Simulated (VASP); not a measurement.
Consider the following.

```
CELL_PARAMETERS angstrom
      0.00000     3.11409     3.11409
      3.11409     0.00000     3.11409
      3.11409     3.11409     0.00000
ATOMIC_POSITIONS crystal
  Hg 0.00000 0.00000 0.00000
  Se 0.25000 0.25000 0.25000
```

Calculation: AM05 GGA, VASP's PBE PAW potentials (set 64) (plane waves; VASP). Numerical set-up: 520 eV cut-off, 10×10×10 Γ-centred mesh, first-order Methfessel-Paxton smearing of 0.10 eV, potentials Hg Se.

Q: Give the stress tensor in GPa (positive for a compressed cell).

A: 
```
-1.34   0.00   0.00
 0.00  -1.34   0.00
 0.00   0.00  -1.34
```
The pressure is its mean diagonal, -1.34 GPa.

The compound is HgSe in the zinc blende structure. This cell is one point of a volume scan, at 1.03 of the reference volume.
